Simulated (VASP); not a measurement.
Output of a VASP run:

### OSZICAR
```
       N       E                     dE             d eps       ncg     rms          rms(c)
DAV:   1     0.290536433603E+03    0.29054E+03   -0.19058E+04   884   0.133E+03
DAV:   2    -0.577194057917E+01   -0.29631E+03   -0.29167E+03   938   0.377E+02
DAV:   3    -0.218085469693E+02   -0.16037E+02   -0.15919E+02  1338   0.836E+01
DAV:   4    -0.222080044592E+02   -0.39946E+00   -0.39887E+00  1336   0.984E+00
DAV:   5    -0.222133226987E+02   -0.53182E-02   -0.53165E-02  1270   0.113E+00    0.105E+01
DAV:   6    -0.203732423077E+02    0.18401E+01   -0.71758E+00  1078   0.228E+01    0.928E+00
DAV:   7    -0.203544494769E+02    0.18793E-01   -0.12401E+00  1032   0.593E+00    0.512E+00
DAV:   8    -0.203351506948E+02    0.19299E-01   -0.11784E-01  1104   0.342E+00    0.725E-01
DAV:   9    -0.203308808657E+02    0.42698E-02   -0.25568E-02  1094   0.155E+00    0.120E-01
DAV:  10    -0.203308681779E+02    0.12688E-04   -0.18908E-03  1120   0.271E-01    0.599E-02
DAV:  11    -0.203308485950E+02    0.19583E-04   -0.17333E-04  1384   0.790E-02    0.299E-02
DAV:  12    -0.203308508262E+02   -0.22311E-05   -0.26913E-05  1064   0.331E-02    0.154E-02
DAV:  13    -0.203308510860E+02   -0.25979E-06   -0.22183E-06   784   0.949E-03
   1 F= -.20330851E+02 E0= -.20330851E+02  d E =-.203309E+02
       N       E                     dE             d eps       ncg     rms          rms(c)
DAV:   1    -0.203328698800E+02   -0.20191E-02   -0.12853E-01   914   0.250E+00    0.223E-01
DAV:   2    -0.203319534706E+02    0.91641E-03   -0.22500E-03  1124   0.465E-01    0.115E-01
DAV:   3    -0.203315343444E+02    0.41913E-03   -0.56803E-04  1018   0.201E-01    0.436E-02
DAV:   4    -0.203315106934E+02    0.23651E-04   -0.94377E-05  1104   0.884E-02    0.179E-02
DAV:   5    -0.203315097049E+02    0.98852E-06   -0.66450E-06  1144   0.237E-02
   2 F= -.20331510E+02 E0= -.20331510E+02  d E =-.658619E-03
       N       E                     dE             d eps       ncg     rms          rms(c)
DAV:   1    -0.203338030942E+02   -0.22924E-02   -0.19089E-01   900   0.304E+00    0.271E-01
DAV:   2    -0.203324408651E+02    0.13622E-02   -0.33448E-03  1108   0.564E-01    0.139E-01
DAV:   3    -0.203318193403E+02    0.62152E-03   -0.84554E-04  1014   0.244E-01    0.532E-02
DAV:   4    -0.203317842775E+02    0.35063E-04   -0.14042E-04  1096   0.108E-01    0.219E-02
DAV:   5    -0.203317827973E+02    0.14803E-05   -0.10017E-05  1198   0.292E-02    0.137E-02
DAV:   6    -0.203317826728E+02    0.12447E-06   -0.14060E-06   528   0.113E-02
   3 F= -.20331783E+02 E0= -.20331783E+02  d E =-.931587E-03
       N       E                     dE             d eps       ncg     rms          rms(c)
DAV:   1    -0.203326082530E+02   -0.82546E-03   -0.25868E-02   896   0.151E+00    0.213E-01
DAV:   2    -0.203319822085E+02    0.62604E-03   -0.25956E-03  1092   0.585E-01    0.677E-02
DAV:   3    -0.203319155182E+02    0.66690E-04   -0.19543E-04  1058   0.120E-01    0.544E-02
DAV:   4    -0.203319040621E+02    0.11456E-04   -0.79424E-05  1308   0.560E-02    0.933E-03
DAV:   5    -0.203319035046E+02    0.55748E-06   -0.62989E-06  1126   0.245E-02
   4 F= -.20331904E+02 E0= -.20331904E+02  d E =-.120832E-03
```

**OUTCAR**
```
------------------------ aborting loop because EDIFF is reached ----------------------------------------
  FORCE on cell =-STRESS in cart. coord.  units (eV):
  Direction    XX          YY          ZZ          XY          YZ          ZX
  --------------------------------------------------------------------------------------
  Total        0.0033551      0.0033551     -0.0462878      0.0000000      0.0000000      0.0000000
  in kB        0.0514790      0.0514790     -0.7102199      0.0000000      0.0000000      0.0000000
  external PRESSURE =      -0.2024206 kB  Pullay stress =       0.0000000 kB
  volume of cell :      104.42
      direct lattice vectors                 reciprocal lattice vectors
     4.202146547 -0.000000000  0.000000000     0.237973614  0.137394112 -0.000000000
    -2.101073274  3.639166128 -0.000000000     0.000000000  0.274788225 -0.000000000
     0.000000000  0.000000000  6.828274691    -0.000000000 -0.000000000  0.146449879
  FREE ENERGIE OF THE ION-ELECTRON SYSTEM (eV)
  ---------------------------------------------------
  free  energy   TOTEN  =       -20.3319035046 eV

  energy  without entropy=      -20.3319035046  energy(sigma->0) =      -20.33190350

 reached required accuracy - stopping structural energy minimisation
```
(Selected blocks of OUTCAR.)

File POSCAR:
```
Ca(CdP)2
1
    4.2074154341     0.0000000000     0.0000000000
   -2.1037077170     3.6437291192    -0.0000000000
   -0.0000000000     0.0000000000     6.7940357174
Ca Cd P
1 2 2
Direct
  0.0000000000   0.0000000000   0.0000000000
  0.3333330000   0.6666670000   0.6377713916
  0.6666670000   0.3333330000   0.3622286084
  0.6666670000   0.3333330000   0.7645584092
  0.3333330000   0.6666670000   0.2354415908
```

Q: Write an INCAR and KPOINTS that could have produced this output.

A: One answer among several that fit: the input of the run itself, LDA (Ceperley-Alder, Perdew-Zunger), plane waves, VASP's LDA PAW potentials (set 64).

File KPOINTS:
```
Automatic mesh
0
Gamma
6 6 3
0 0 0
```

### INCAR
```
! general
SYSTEM   =  Ca(CdP)2
PREC     =  Accurate
ENCUT    =  400   ! plane-wave cut-off (eV)
LREAL    =  .FALSE.
LASPH    =  .TRUE.

! electronic loop
EDIFF    =  1E-6
NELM     =  100   ! most electronic steps
ALGO     =  Normal
LMAXMIX  =  4

! smearing
ISMEAR   =  0
SIGMA    =  0.05   ! width (eV)

! ions
IBRION   =  2   ! conjugate gradients
NSW      =  60   ! most ionic steps
ISIF     =  3   ! ions, shape and volume
EDIFFG   =  -0.02   ! ionic stop

! output
LWAVE    =  .FALSE.
LCHARG   =  .FALSE.
```

POTCAR, in this order: Ca_sv Cd P (LDA.64 set). Program: vasp_std.

The structure comes from a computed database's CaCd2P2 entry (P-3m1); how it stands against other phases isn't given here. This run relaxes it. Symmetry was kept, so distortions that lower it aren't found. The start is the result of an earlier pass.
